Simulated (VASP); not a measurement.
Computed with PBEsol GGA, VASP's PBE PAW potentials (set 64) (plane waves; VASP 6.6.1).

The input files of a VASP run:

**POSCAR**
```
TeO2
1
    5.4132060000     0.0000000000     0.0000000000
    0.0000000000     5.6222990000     0.0000000000
    0.0000000000     0.0000000000    12.3005920000
Te O
8 16
Direct
  0.5229800000   0.1202600000   0.3835500000
  0.4770200000   0.8797400000   0.6164500000
  0.9770200000   0.8797400000   0.8835500000
  0.0229800000   0.1202600000   0.1164500000
  0.0229800000   0.3797400000   0.6164500000
  0.9770200000   0.6202600000   0.3835500000
  0.4770200000   0.6202600000   0.1164500000
  0.5229800000   0.3797400000   0.8835500000
  0.7206700000   0.4119300000   0.3348400000
  0.2793300000   0.5880700000   0.6651600000
  0.7793300000   0.5880700000   0.8348400000
  0.2206700000   0.4119300000   0.1651600000
  0.2206700000   0.0880700000   0.6651600000
  0.7793300000   0.9119300000   0.3348400000
  0.2793300000   0.9119300000   0.1651600000
  0.7206700000   0.0880700000   0.8348400000
  0.3583800000   0.6660500000   0.9725400000
  0.6416200000   0.3339500000   0.0274600000
  0.1416200000   0.3339500000   0.4725400000
  0.8583800000   0.6660500000   0.5274600000
  0.8583800000   0.8339500000   0.0274600000
  0.1416200000   0.1660500000   0.9725400000
  0.6416200000   0.1660500000   0.5274600000
  0.3583800000   0.8339500000   0.4725400000
```

**INCAR**
```
ENCUT = 400   # plane-wave cut-off (eV)
PREC = Accurate
LASPH = T
SIGMA = 0.5   # width (eV)
ALGO = Normal   # blocked Davidson
SYSTEM = TeO2
EDIFF = 1E-6   # SCF stop (eV)
ISIF = 2   # forces and stress, cell fixed
LWAVE = F
LMAXMIX = 4   # l cut-off of mixed one-centre charges
LREAL = Auto
NELM = 100
ISMEAR = -1
GGA = PS   # PBEsol
LCHARG = F
```

File KPOINTS:
```
Automatic mesh
0
Gamma
4 4 4
0.5 0.5 0.5
```

POTCAR, in this order: Te O (PBE.64 set). Program: vasp_std.

Output

File OSZICAR:
```
       N       E                     dE             d eps       ncg     rms          rms(c)
DAV:   1     0.909134930969E+03    0.90913E+03   -0.61247E+04  1384   0.123E+03
DAV:   2    -0.764371248530E+02   -0.98557E+03   -0.95550E+03  1728   0.297E+02
DAV:   3    -0.160917384275E+03   -0.84480E+02   -0.83595E+02  1544   0.951E+01
DAV:   4    -0.163696629549E+03   -0.27792E+01   -0.27649E+01  1856   0.152E+01
DAV:   5    -0.163746322687E+03   -0.49693E-01   -0.49600E-01  1568   0.225E+00    0.747E+01
DAV:   6    -0.138046258444E+03    0.25700E+02   -0.13545E+02  1518   0.383E+01    0.377E+01
DAV:   7    -0.137820449039E+03    0.22581E+00   -0.11627E+01  1544   0.113E+01    0.283E+01
DAV:   8    -0.137764733625E+03    0.55715E-01   -0.73267E-01  1688   0.333E+00    0.968E+00
DAV:   9    -0.137715064278E+03    0.49669E-01   -0.45096E-01  1536   0.224E+00    0.282E+00
DAV:  10    -0.137709869150E+03    0.51951E-02   -0.28322E-02  1600   0.599E-01    0.337E+00
DAV:  11    -0.137707204134E+03    0.26650E-02   -0.16617E-02  1472   0.394E-01    0.400E-01
DAV:  12    -0.137707404373E+03   -0.20024E-03   -0.23796E-03  1496   0.170E-01    0.450E-01
DAV:  13    -0.137707232250E+03    0.17212E-03   -0.64045E-04  1704   0.869E-02    0.297E-01
DAV:  14    -0.137707241081E+03   -0.88310E-05   -0.19148E-04  1600   0.394E-02    0.364E-01
DAV:  15    -0.137707247180E+03   -0.60995E-05   -0.24728E-05  1576   0.106E-02    0.242E-01
DAV:  16    -0.137707250634E+03   -0.34541E-05   -0.14054E-05  1128   0.714E-03    0.185E-01
DAV:  17    -0.137707251043E+03   -0.40911E-06   -0.10039E-05   904   0.425E-03    0.119E-01
DAV:  18    -0.137707252022E+03   -0.97886E-06   -0.10129E-05  1184   0.502E-03    0.641E-02
DAV:  19    -0.137707253917E+03   -0.18950E-05   -0.61142E-06   832   0.277E-03    0.212E-02
DAV:  20    -0.137707254732E+03   -0.81515E-06   -0.44611E-06   832   0.172E-03
   1 F= -.13770725E+03 E0= -.13705044E+03  d E =-.131363E+01
```

**OUTCAR**
```
------------------------ aborting loop because EDIFF is reached ----------------------------------------
  FORCE on cell =-STRESS in cart. coord.  units (eV):
  Direction    XX          YY          ZZ          XY          YZ          ZX
  --------------------------------------------------------------------------------------
  Total       -5.0056420     -4.1351490     -2.6961739      0.0000000      0.0000000      0.0000000
  in kB      -21.4227817    -17.6973094    -11.5388883      0.0000000      0.0000000      0.0000000
  external PRESSURE =     -16.8863265 kB  Pullay stress =       0.0000000 kB
  volume of cell :      374.36
      direct lattice vectors                 reciprocal lattice vectors
     5.413206000  0.000000000  0.000000000     0.184733409  0.000000000  0.000000000
     0.000000000  5.622299000  0.000000000     0.000000000  0.177863184  0.000000000
     0.000000000  0.000000000 12.300592000     0.000000000  0.000000000  0.081296900
 POSITION                                       TOTAL-FORCE (eV/Angst)
 -----------------------------------------------------------------------------------
      2.83100      0.67614      4.71789        -0.586281      0.153973     -0.254080
      2.58221      4.94616      7.58270         0.586281     -0.153973      0.254080
      5.28881      4.94616     10.86819         0.586281     -0.153973     -0.254080
      0.12440      0.67614      1.43240        -0.586281      0.153973      0.254080
      0.12440      2.13501      7.58270        -0.586281     -0.153973      0.254080
      5.28881      3.48729      4.71789         0.586281      0.153973     -0.254080
      2.58221      3.48729      1.43240         0.586281      0.153973      0.254080
      2.83100      2.13501     10.86819        -0.586281     -0.153973     -0.254080
      3.90114      2.31599      4.11873        -0.256281     -0.112399     -0.282472
      1.51207      3.30631      8.18186         0.256281      0.112399      0.282472
      4.21867      3.30631     10.26903         0.256281      0.112399     -0.282472
      1.19453      2.31599      2.03157        -0.256281     -0.112399      0.282472
      1.19453      0.49516      8.18186        -0.256281      0.112399      0.282472
      4.21867      5.12714      4.11873         0.256281     -0.112399     -0.282472
      1.51207      5.12714      2.03157         0.256281     -0.112399      0.282472
      3.90114      0.49516     10.26903        -0.256281      0.112399     -0.282472
      1.93998      3.74473     11.96282        -0.299208      0.176911     -0.515326
      3.47322      1.87757      0.33777         0.299208     -0.176911      0.515326
      0.76662      1.87757      5.81252         0.299208     -0.176911     -0.515326
      4.64659      3.74473      6.48807        -0.299208      0.176911      0.515326
      4.64659      4.68872      0.33777        -0.299208     -0.176911      0.515326
      0.76662      0.93358     11.96282         0.299208      0.176911     -0.515326
      3.47322      0.93358      6.48807         0.299208      0.176911      0.515326
      1.93998      4.68872      5.81252        -0.299208     -0.176911     -0.515326
 -----------------------------------------------------------------------------------
    total drift:                                0.000000     -0.000000     -0.000000
  FREE ENERGIE OF THE ION-ELECTRON SYSTEM (eV)
  ---------------------------------------------------
  free  energy   TOTEN  =      -137.7072547324 eV

  energy  without entropy=     -136.3936263516  energy(sigma->0) =     -137.05044054
```
(Selected blocks of OUTCAR.)

At this cut-off the stress carries a Pulay error, which pulls relaxed volumes low.

The structure comes from a computed database's TeO2 entry; how it stands against other phases isn't given here. The cell was not relaxed at this level. The run is one of a series of settings (ISMEAR = -1, SIGMA = 0.5, KPOINTS 4×4×4 Γ-centred mesh shifted by (0.5, 0.5, 0.5) against the base run), some of them coarse on purpose.
